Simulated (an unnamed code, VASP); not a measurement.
## Cross-check of Si2As4W between VASP and the unnamed code

One calculation is typed for both programs; each brings its own data sets. How far apart do they land? The cell is taken from a series of runs on this material, whose earlier steps may have relaxed, scaled, displaced or heated it; both programs get it as it stands.

Program: the unnamed code. Level of theory: plane waves, with VASP 6.6.1 beside it; LDA. Results are calculated unless marked as measured.

## (1) The starting structure

The cell holds 7 atoms: 1 W, 4 As and 2 Si. Cell: a = 3.552 Å, b = 3.552 Å, c = 42.800 Å, α = 90.0°, β = 90.0°, γ = 120.0°. Vacuum lies along c.

## (2) the unnamed code: single point, LDA

The unnamed code runs on its PAW soft_1 files.

With cell and atoms fixed, the geometry can't cause a difference; cores, projectors, grids and the points listed under the comparison can.

input.yaml reads:

```yaml
crystal:
  lattice:
    - [3.5515699494, 0.0, 0.0]
    - [-1.7757849747, 3.0757497995, 0.0]
    - [0.0, 0.0, 42.8]
  atoms:
    - { symbol: W, position: [0.0, 0.0, 0.5] }
    - { symbol: As, position: [0.3333333333, 0.6666666667, 0.5345136757] }
    - { symbol: As, position: [0.3333333333, 0.6666666667, 0.4654863243] }
    - { symbol: Si, position: [0.3333333333, 0.6666666667, 0.5886517272] }
    - { symbol: Si, position: [0.3333333333, 0.6666666667, 0.4113482728] }
    - { symbol: As, position: [0.6666666667, 0.3333333333, 0.6143724848] }
    - { symbol: As, position: [0.6666666667, 0.3333333333, 0.3856275152] }
  periodic: [true, true, false]
kpoints:
  mp_grid: { grid: [18, 18, 1] }
hamiltonian:
  xc: lda
  pseudopotentials: { kind: paw, paw: { folder: soft_1 }, xc_functional: pbe }
scf:
  occupations: { method: fixed }
  n_extra_bands: 44
output:
  optics: { e_range: [0, 12], de: 0.05, sigma: 0.1 }
```

Launch:

```
$ dft run input.yaml --threads 4 --pin off --max-ram 17510MiB --backend cpu --events-out ev --progress --plain --runs-dir out
```

Numbers of over 12 decimals in the logs are rounded to 6 here.

Log:

```text
scf.n_extra_bands = 44 over 41 filled bands (N_el = 82.0): the run solves 85 bands
Engine: dft, aarch64-unknown-linux-gnu
Pseudopotentials: kind: paw
Pseudopotential: W, paw, valence charge 14, recommended cutoff 420 eV (normal), soft_1/W.paw
Pseudopotential: As, paw, valence charge 15, recommended cutoff 420 eV (normal), soft_1/As.paw
Pseudopotential: Si, paw, valence charge 4, recommended cutoff 420 eV (normal), soft_1/Si.paw
Functional definition: SPW92
  exchange = slater_x
  correlation = pw_c
Crystal: 7 atoms, lattice volume = 467.536 Å³
Basis set: ecut = 420 eV, 9017 PW (Γ)
Bands: 85, of which v1, the nominal top of the filled ones, is band 41 counted from 1 (40 counted from 0)
Symmetry: 12 space group operations
Space group: P-6m2 (ITA 187), of the structure as read, at distance tolerance 7.8e-5 Å
k-points: 37 of 324 (time reversal used)
Non-local potential: W, projectors of the file, l = 0: 3, l = 1: 2, l = 2: 2, l = 3: 1
Non-local potential: As, projectors of the file, l = 0: 2, l = 1: 2, l = 2: 3, l = 3: 1
Non-local potential: Si, projectors of the file, l = 0: 2, l = 1: 2, l = 2: 1
PAW form: soft (Blöchl's): semilocal exchange-correlation on the pseudo side does not see the compensation charge
PAW frozen core: W, regenerated for the run's functional, and the local potential with it (the file was generated under x = pbe(κ = 0.804, μ = 0.219515), c = pbe(β = 0.066725))
PAW frozen core: As, regenerated for the run's functional, and the local potential with it (the file was generated under x = pbe(κ = 0.804, μ = 0.219515), c = pbe(β = 0.066725))
PAW frozen core: Si, regenerated for the run's functional, and the local potential with it (the file was generated under x = pbe(κ = 0.804, μ = 0.219515), c = pbe(β = 0.066725))
PAW one-centre angular grid: W, 590 points (default); XC on 64 Gauss nodes
PAW one-centre angular grid: As, 590 points (default); XC on 64 Gauss nodes
PAW one-centre angular grid: Si, 110 points (default); XC on 64 Gauss nodes
Initial density: superposition of atomic densities (neutral atoms: chi_scale 0, normalization atom)
Initial wavefunctions: pseudopotential atomic-orbital guess
Functional: x = slater, c = lda
SCF iter   1: F=—  HF=-30443.708376 eV  |F-HF|=—  |Δ(HF+E_count)|=         —  Δρ=2.17e-2  dr2=3.62e0  ethr=3.10e-3  ⟨swp⟩=6.7  Hψ=12240  notcnv=0  defer=1542
preconditioner: auto → Resta (q_TF=auto, 2.041 Å⁻¹)  ε∞=1.4  [insulator: Δε(μ)=0.355 eV  Ē_g=15.293 eV  n_scr=26 (ndim 8)  ℏωp=10.0 eV  f_vac=0.680  ε∞_Penn≈1.4  vacuum switching on, ρ_ref=1.7e-2 e/Å³]
SCF iter   2: F=—  HF=-30443.689837 eV  |F-HF|=—  |Δ(HF+E_count)|=   1.85e-2  Δρ=1.61e-2  dr2=1.04e1  ethr=3.10e-3  ⟨swp⟩=3.3  Hψ=4587  notcnv=0  defer=1525  recentre
SCF iter   3: F=—  HF=-30443.317706 eV  |F-HF|=—  |Δ(HF+E_count)|=   3.72e-1  Δρ=1.37e-2  dr2=3.74e0  ethr=3.10e-3  ⟨swp⟩=3.5  Hψ=4447  notcnv=0  defer=1539
SCF iter   4: F=—  HF=-30442.800114 eV  |F-HF|=—  |Δ(HF+E_count)|=   5.18e-1  Δρ=5.21e-3  dr2=1.19e-1  ethr=3.10e-3  ⟨swp⟩=2.9  Hψ=4361  notcnv=0  defer=1538
SCF iter   5: F=—  HF=-30442.763381 eV  |F-HF|=—  |Δ(HF+E_count)|=   3.67e-2  Δρ=1.31e-3  dr2=1.79e-2  ethr=1.45e-4  ⟨swp⟩=3.3  Hψ=3441  notcnv=0  defer=1554
SCF iter   6: F=—  HF=-30442.760662 eV  |F-HF|=—  |Δ(HF+E_count)|=   2.72e-3  Δρ=5.91e-4  dr2=2.65e-3  ethr=2.18e-5  ⟨swp⟩=3.2  Hψ=3618  notcnv=0  defer=1554
SCF iter   7: F=—  HF=-30442.760333 eV  |F-HF|=—  |Δ(HF+E_count)|=   3.29e-4  Δρ=2.40e-4  dr2=1.37e-4  ethr=3.23e-6  ⟨swp⟩=3.0  Hψ=2893  notcnv=0  defer=1554
SCF iter   8: F=—  HF=-30442.760352 eV  |F-HF|=—  |Δ(HF+E_count)|=   1.90e-5  Δρ=6.36e-5  dr2=1.35e-5  ethr=1.67e-7  ⟨swp⟩=3.1  Hψ=3737  notcnv=0  defer=1545
SCF iter   9: F=—  HF=-30442.760353 eV  |F-HF|=—  |Δ(HF+E_count)|=   1.08e-6  Δρ=1.68e-5  dr2=2.26e-6  ethr=1.65e-8  ⟨swp⟩=3.8  Hψ=4218  notcnv=0  defer=1547
SCF iter  10: F=—  HF=-30442.760456 eV  |F-HF|=—  |Δ(HF+E_count)|=   1.03e-4  Δρ=4.13e-6  dr2=1.42e-7  ethr=2.75e-9  ⟨swp⟩=3.1  Hψ=5165  notcnv=0  defer=1543
SCF iter  11: F=—  HF=-30442.760456 eV  |F-HF|=—  |Δ(HF+E_count)|=   1.85e-8  Δρ=1.42e-6  dr2=1.38e-8  ethr=1.73e-10  ⟨swp⟩=3.2  Hψ=3683  notcnv=0  defer=1543
SCF iter  12: F=—  HF=-30442.760456 eV  |F-HF|=—  |Δ(HF+E_count)|=  7.82e-10  Δρ=3.52e-7  dr2=6.12e-10  ethr=1.68e-11  ⟨swp⟩=3.2  Hψ=3545  notcnv=0  defer=1542
SCF iter  13: F=—  HF=-30442.760456 eV  |F-HF|=—  |Δ(HF+E_count)|=  2.62e-10  Δρ=1.22e-7  dr2=2.72e-10  ethr=1.00e-12  ⟨swp⟩=3.8  Hψ=3918  notcnv=0  defer=1541
SCF iter  14: F=—  HF=-30442.760456 eV  |F-HF|=—  |Δ(HF+E_count)|=  1.60e-10  Δρ=8.21e-8  dr2=1.48e-10  ethr=1.00e-12  ⟨swp⟩=2.4  Hψ=2142  notcnv=0  defer=1541
SCF iter  15: F=—  HF=-30442.760456 eV  |F-HF|=—  |Δ(HF+E_count)|=  2.00e-10  Δρ=3.37e-8  dr2=3.41e-11  ethr=1.00e-12  ⟨swp⟩=1.8  Hψ=2047  notcnv=0  defer=1541
SCF iter  16: F=-30442.760456 eV  HF=-30442.760456 eV  |F-HF|=1.49e-10  |Δ(HF+E_count)|=  2.22e-10  Δρ=1.14e-8  dr2=1.18e-12  ethr=1.00e-12  ⟨swp⟩=28.9  Hψ=39389  notcnv=0
SCF 1 converged in 16 iterations: F = -30442.760456 eV  dr2 = 1.18e-12
  greatest PAW one-centre occupation: 0.999 electrons in one spin orbital (limit 2), on the As atom at site 2 (counted from 0), in its partial waves of l = 2
Optics k sum: 0 of 37 k-points
Optics k sum: 2 of 37 k-points
[...]
Optics k sum: 37 of 37 k-points
NSCF: frozen V_eff on 1 k-points
NSCF: frozen V_eff on 1 k-points
[...]
SCF converged after 16 iterations
Free energy (F): -30442.760456 eV
Harris-Foulkes:  -30442.760456 eV  (|F-HF|=1.49e-10)
Internal energy: -30442.760456 eV  (E = F + TS)
E sigma→0 (E₀):  -30442.760456 eV
Fermi energy:    -4.882530 eV
--- Per-component energies (eV) ---
  E_band       = -2388.489550
  E_kinetic    = 901.615566
  E_local      = -391364.635211  (includes V_loc(G=0)·N_el)
  E_nonlocal   = -1528.778870
  E_hartree    = 195437.799490
  E_xc         = -660.749575
  E_vxc        = -626.226006  (∫ρ·V_xc dr)
  E_paw        = -17024.556540  (= ΣΔE_a)
  E_vpaw       = -646.064229  (= ΣTr[D̂ρ^β])
  E_aug_tail   = 0.000182  (compensation charges beyond the density's cutoff)
  E_ewald      = 183787.791675
  E_core_change = 8.752827  (= ΣΔE_core)
  E_smearing   = -0.000000  (= −TS)
  E_closure    = 0.000000  (closes the sum)
  Σ components = -30442.760456   (vs F -30442.760456, Δ=0.00e0)
--- Band table (eV; the first three rows and the last of 37) ---
  k-point 0: bands = [... 37 lower, -5.7174, -5.6707, -5.6707, -5.2560, -2.4234, -2.4117, -2.1899, -2.1899, ... 40 higher]
  k-point 1: bands = [... 37 lower, -5.8990, -5.8145, -5.7546, -5.2431, -2.4047, -2.3831, -2.1029, -2.0687, ... 40 higher]
  k-point 2: bands = [... 37 lower, -6.0609, -5.9946, -5.9703, -5.2961, -2.7693, -2.6987, -2.0214, -1.8872, ... 40 higher]
  k-point 36: bands = [... 37 lower, -7.1685, -6.9817, -6.9118, -4.8825, -4.3729, -3.8177, -2.9308, -2.7055, ... 40 higher]
  ° read free of the cell's end (the report's vacuum.weakly_bound_levels)
  °? not known for the slab's own: over its row's bound_up_to_ev there, or no deeper under its free states than its continued_xc_part_ev in size
```

Run time: 3.9 min. Hardware: 4 threads of Arm Neoverse V1, shared host; peak memory 2.5 GiB.

The column dr2 measures how far the density is from self-consistency, as an energy; F and HF (Harris–Foulkes) agree once it is small.

## (3) VASP: single point, LDA

The same cell, functional (in two slightly different forms) and mesh now go to VASP, with its own data sets.

Lines of VASP's logs that name or quote its potential files are left out.

INCAR reads:

```
SYSTEM = Si2As4W
PREC = Accurate
ENCUT = 520
EDIFF = 1E-06
NELM = 120
ISMEAR = 0
SIGMA = 0.01
LREAL = .FALSE.
ALGO = Normal
GGA = PW92
NBANDS = 24
LASPH = .TRUE.
LORBIT = 11
LWAVE = .FALSE.
LCHARG = .FALSE.
ISIF = 2
LDIPOL = .TRUE.
IDIPOL = 3
DIPOL = 0.5 0.5 0.5
LVHAR = .TRUE.
GGA_COMPAT = .FALSE.
EFERMI = MIDGAP
NELMDL = -8
KPAR = 2
```

POSCAR reads:

```
Si2As4W
1.0
    3.5515699494      0.0000000000      0.0000000000
   -1.7757849747      3.0757497995      0.0000000000
    0.0000000000      0.0000000000     42.8000000000
W As Si
1 4 2
Direct
    0.0000000000      0.0000000000      0.5000000000
    0.3333333333      0.6666666667      0.5345136757
    0.3333333333      0.6666666667      0.4654863243
    0.6666666667      0.3333333333      0.6143724848
    0.6666666667      0.3333333333      0.3856275152
    0.3333333333      0.6666666667      0.5886517272
    0.3333333333      0.6666666667      0.4113482728
```

KPOINTS reads:

```
Automatic mesh
0
Gamma
18 18 1
0 0 0
```

PAW data sets: W, As and Si (LDA family, release 64).

Launch:

```
$ mpirun -np 2 vasp_std
```

Log:

```text
[banner, memory and clock lines left out]
running    2 mpi-ranks, on    1 nodes
 distrk:  each k-point on    1 cores,    2 groups
 distr:  one band on    1 cores,    1 groups

 POSCAR found type information on POSCAR W AsSi
 POSCAR found :  3 types and       7 ions
|                                                                             |
|               ----> ADVICE to this user running VASP <----                  |
|                                                                             |
|     You enforced a specific xc type in the INCAR file but a different       |
|     [... a line on the potential file left out ...]
|     I HOPE YOU KNOW WHAT YOU ARE DOING!                                     |
|                                                                             |

 LDA part: xc-table for (Slater(with rela. corr.)+PW92), standard interpolation
 POSCAR, INCAR and KPOINTS ok, starting setup
 FFT: planning ... GRIDC
 FFT: planning ... GRID_SOFT
 FFT: planning ... GRID
 WAVECAR not read
 entering main loop
       N       E                     dE             d eps       ncg     rms          rms(c)
DAV:   1     0.228393818918E+03    0.22839E+03   -0.10803E+04  1776   0.101E+03
DAV:   2    -0.197469920197E+02   -0.24814E+03   -0.23887E+03  2680   0.186E+02
DAV:   3    -0.481698499855E+02   -0.28423E+02   -0.28143E+02  2288   0.700E+01
DAV:   4    -0.491825408650E+02   -0.10127E+01   -0.10070E+01  2624   0.160E+01
DAV:   5    -0.492060622215E+02   -0.23521E-01   -0.23508E-01  2440   0.218E+00
DAV:   6    -0.492069767673E+02   -0.91455E-03   -0.91447E-03  2776   0.410E-01
DAV:   7    -0.492069881660E+02   -0.11399E-04   -0.11399E-04  2528   0.466E-02
DAV:   8    -0.492069886236E+02   -0.45755E-06   -0.45744E-06  2176   0.760E-03    0.210E+01
DAV:   9    -0.480538498957E+02    0.11531E+01   -0.37948E+00  2344   0.821E+00    0.815E+00
DAV:  10    -0.478135713838E+02    0.24028E+00   -0.16344E+00  2408   0.750E+00    0.465E+00
DAV:  11    -0.476965656225E+02    0.11701E+00   -0.40891E-01  2304   0.386E+00    0.348E-01
DAV:  12    -0.476986561404E+02   -0.20905E-02   -0.46724E-02  2128   0.112E+00    0.223E-01
DAV:  13    -0.476981926514E+02    0.46349E-03   -0.27930E-03  2624   0.268E-01    0.165E-01
DAV:  14    -0.476983477410E+02   -0.15509E-03   -0.89308E-04  2232   0.155E-01    0.505E-02
[...]
DAV:  20    -0.476990584150E+02   -0.24484E-04   -0.31518E-06  2024   0.729E-03    0.295E-03
DAV:  21    -0.476990883212E+02   -0.29906E-04   -0.86440E-07  1600   0.335E-03    0.202E-03
DAV:  22    -0.476991314294E+02   -0.43108E-04   -0.16906E-06  1680   0.331E-03    0.130E-03
DAV:  23    -0.476991432421E+02   -0.11813E-04   -0.15789E-07  1408   0.155E-03    0.527E-04
DAV:  24    -0.476991548220E+02   -0.11580E-04   -0.29717E-07  1416   0.135E-03    0.323E-04
DAV:  25    -0.476991563020E+02   -0.14800E-05   -0.84037E-08  1368   0.706E-04    0.202E-04
DAV:  26    -0.476991587783E+02   -0.24763E-05   -0.45330E-08  1216   0.498E-04    0.867E-05
DAV:  27    -0.476991595908E+02   -0.81257E-06   -0.18272E-08  1160   0.287E-04
   1 F= -.47699160E+02 E0= -.47699160E+02  d E =0.000000E+00
```

OUTCAR, selected parts (step 3):

```text
ion  position               nearest neighbor table
   1  0.000  0.000  0.500-   2 2.53   3 2.53   2 2.53   3 2.53   2 2.53   3 2.53
   2  0.333  0.667  0.535-   6 2.32   1 2.53   1 2.53   1 2.53
   3  0.333  0.667  0.465-   7 2.32   1 2.53   1 2.53   1 2.53
   4  0.667  0.333  0.614-   6 2.33   6 2.33   6 2.33
   5  0.667  0.333  0.386-   7 2.33   7 2.33   7 2.33
   6  0.333  0.667  0.589-   2 2.32   4 2.33   4 2.33   4 2.33
   7  0.333  0.667  0.411-   3 2.32   5 2.33   5 2.33   5 2.33

  LATTYP: Found a hexagonal cell.
 ALAT       =     3.5515699494
 C/A-ratio  =    12.0510085990

 Subroutine GETGRP returns: Found 12 space group operations
 (whereof 12 operations were pure point group operations)

The static configuration has the point symmetry D_3h.

 Found     37 irreducible k-points:

   k-points           NKPTS =     37   k-points in BZ     NKDIM =     37   number of bands    NBANDS=     24

   dimension x,y,z NGX =    28 NGY =   28 NGZ =  320
   dimension x,y,z NGXF=    56 NGYF=   56 NGZF=  640

   ENCUT  =  520.0 eV  38.22 Ry    6.18 a.u.   6.60  6.60 79.58*2*pi/ulx,y,z

   NELECT =      34.0000    total number of electrons

 k-points in reciprocal lattice and weights: Automatic mesh
   0.00000000  0.00000000  0.00000000       0.003
   0.05555556  0.00000000  0.00000000       0.019
   0.11111111  0.00000000  0.00000000       0.019
   0.16666667  0.00000000  0.00000000       0.019
   0.22222222  0.00000000  0.00000000       0.019
   0.27777778  0.00000000  0.00000000       0.019
   0.33333333  0.00000000  0.00000000       0.019
   0.38888889  0.00000000  0.00000000       0.019
   0.44444444  0.00000000  0.00000000       0.019
[...]
0.33333333  0.27777778  0.00000000       0.037
   0.33333333  0.33333333  0.00000000       0.006

 dipolmoment           0.000000      0.000000     -0.000000 electrons x Angstroem

 average (electrostatic) potential at core
       1 -47.6718       2 -59.5062       3 -59.5062       4 -59.6096       5 -59.6096
       6 -93.3637       7 -93.3637

 E-fermi :  -1.4828

 k-point     1 :       0.0000    0.0000    0.0000
  band No.  band energies     occupation
    ...
     13      -2.5720      2.00000
     14      -2.5720      2.00000
     15      -2.5254      2.00000
     16      -2.5254      2.00000
     17      -2.1094      2.00000
     18       0.7446      0.00000
     19       0.7560      0.00000
     20       0.9624      0.00000
     21       0.9624      0.00000
     22       1.0293      0.00000
    ...

 k-point     2 :       0.0556    0.0000    0.0000
  band No.  band energies     occupation
    ...
     13      -2.9946      2.00000
     14      -2.7476      2.00000
     15      -2.6695      2.00000
     16      -2.6094      2.00000
     17      -2.0960      2.00000
     18       0.7509      0.00000
     19       0.7707      0.00000
     20       1.0499      0.00000
     21       1.0801      0.00000
     22       1.1177      0.00000
    ...

 k-point     3 :       0.1111    0.0000    0.0000
  band No.  band energies     occupation
    ...
     13      -3.3818      2.00000
     14      -2.9167      2.00000
     15      -2.8364      2.00000
     16      -2.8251      2.00000
     17      -2.1489      2.00000
     18       0.3835      0.00000
     19       0.4526      0.00000
     20       1.1303      0.00000
     21       1.2659      0.00000
     22       1.4186      0.00000
    ...

  Total        0.0684814      0.0684814      0.4443392      0.0000000      0.0000000      0.0000000
  in kB        0.2346758      0.2346758      1.5226849      0.0000000      0.0000000      0.0000000
  external PRESSURE =       0.6640122 kB  Pullay stress =       0.0000000 kB

  energy-cutoff  :      520.00
  volume of cell :      467.54
      direct lattice vectors                 reciprocal lattice vectors
     3.551569949  0.000000000  0.000000000     0.281565621  0.162561987  0.000000000
    -1.775784975  3.075749800  0.000000000     0.000000000  0.325123975  0.000000000
     0.000000000  0.000000000 42.800000000     0.000000000  0.000000000  0.023364486

 POSITION                                       TOTAL-FORCE (eV/Angst)
 -----------------------------------------------------------------------------------
      0.00000      0.00000     21.40000         0.000000     -0.000000      0.000000
     -0.00000      2.05050     22.87719        -0.000000      0.000000     -0.041612
     -0.00000      2.05050     19.92281        -0.000000      0.000000      0.041612
      1.77578      1.02525     26.29514         0.000000     -0.000000      0.096481
      1.77578      1.02525     16.50486        -0.000000     -0.000000     -0.096481
     -0.00000      2.05050     25.19429        -0.000000      0.000000     -0.048162
     -0.00000      2.05050     17.60571        -0.000000     -0.000000      0.048162
 -----------------------------------------------------------------------------------
    total drift:                               -0.000000      0.000000     -0.000000

  FREE ENERGIE OF THE ION-ELECTRON SYSTEM (eV)
  ---------------------------------------------------
  free  energy   TOTEN  =       -47.6991595908 eV

  energy  without entropy=      -47.6991595908  energy(sigma->0) =      -47.69915959

 vacuum level on the upper side and lower side of the slab         3.163         3.163

 total charge
# of ion       s       p       d       tot
------------------------------------------
    1        0.535   0.563   4.258   5.357
    2        1.204   1.628   0.073   2.904
    3        1.204   1.628   0.073   2.904
    4        1.262   1.571   0.050   2.883
    5        1.262   1.571   0.050   2.883
    6        0.763   0.897   0.000   1.660
    7        0.763   0.897   0.000   1.660
--------------------------------------------------
tot          6.993   8.755   4.504  20.252

[... 3 further parts left out ...]
```

## (4) Differences

Known differences besides the potentials themselves: fixed occupations in the unnamed code, narrow Gaussian smearing in VASP; the unnamed code cuts the interaction across the vacuum, VASP repeats the sheet with a dipole correction (LDIPOL); the data sets hold 82 valence electrons in the unnamed code (on its PAW soft_1 files) and 34 in VASP; the cutoff is 420 eV in the unnamed code and 520 eV in VASP; VASP's log shows a relativistic correction to its local exchange, the unnamed code's none. Total energies have different zeros and are not compared.

Both answers:

```
              quantity  unnamed  VASP  difference
gap on the k mesh (eV)   0.510  0.519      -0.009
```

A gap on the mesh is an upper bound, since the band edges may lie between its points; neither run holds spin-orbit coupling, which can move the band edges of a compound of W. Where the cell holds vacuum, a pressure given here is an average over it and none of the material.

## (5) What came out

* difference in gap on the k mesh (single point, LDA): -0.0091 eV

**Reading.** The difference in gap on the k mesh is -0.0091 eV (single point, LDA), within the 0.08 eV picked in this series as the mark of a large difference. The data sets hold unlike numbers of valence electrons (82 in the unnamed code and 34 in VASP), so part of the differences may come from the potentials. How closely two codes agree says nothing of how well the functional describes the real material.

[Lines on the potential files, build, host, timing and source positions are cut from VASP's logs without a mark.]

[Logs are printed without paths, hosts, clocks, repeated set-up lines and the standing remarks that a program may print on its own settings, such as how far it seeks lower states.]

[Hosts, paths, dates, database ids (printed as entryN), source tags and the programs' standing remarks are cut or masked in the printed files.]

[VASP runs that did not converge can be left out without a line of their own.]
